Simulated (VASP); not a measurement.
These are r2SCAN meta-GGA, VASP's PBE PAW potentials (set 64) (plane waves; VASP) values and carry that method's errors.

Gaps are without spin-orbit coupling.

```yaml
volume_per_atom: 36.17 Å³/atom
band gap (over mesh and band path): 5.55 eV
smallest direct gap (over mesh and band path): 5.55 eV
```

Problem. Which relaxed crystal gives these values?
A) GeSe, Pnma (62)
B) RbCl, Fm-3m (225)
C) BeO, P6_3mc (186)
D) NaBr, Fm-3m (225)

Solution. B, RbCl, Fm-3m (225)
